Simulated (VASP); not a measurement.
Consider the following.

```
CELL_PARAMETERS angstrom
      4.38646     0.00000     0.00000
      0.00000     4.38646     0.00000
      0.00000     0.00000     4.38646
ATOMIC_POSITIONS crystal
  Cs 0.00000 0.00000 0.00000
  Br 0.50000 0.50000 0.50000
```

Level of theory: PBE GGA, VASP's PBE PAW potentials (set 64) (plane waves; VASP 6.6.1). Run with 480 eV cut-off, 6×6×6 Γ-centred mesh, Gaussian smearing of 0.050 eV, potentials Cs_sv Br.

Stress in GPa, positive for a compressed cell; the cube axes lie along x, y and z, and the ions stay on their sites.

```csv
strain,σxx,σyy,σzz
none,0.06,0.06,0.06
"εxx = -1.0 %, εyy = -1.0 %, εzz = -1.0 %",0.47,0.47,0.47
"εyy = +2.0 %, εzz = +2.0 %",-0.11,-0.53,-0.53
"εxx = +1.0 %, εzz = +1.0 %",-0.25,-0.04,-0.25
```

**Question.** Fit C11 and C12 to these rows, and predict the stress for εyy = +3.0 %.

**Answer.** Least squares on Δσ_i = −C11 ε_i − C12 (ε_j + ε_k) over all components shown gives C11 = 26 GPa and C12 = 5 GPa, and so σxx, σyy, σzz = -0.09, -0.72, -0.09 GPa. The run gave -0.08, -0.71, -0.08 GPa; the difference holds the non-linear terms and numerical noise.

Left out are shears, moved atoms, failed runs and, from the fit, strains over 2.5 %.

The compound is CsBr in the CsCl type structure.
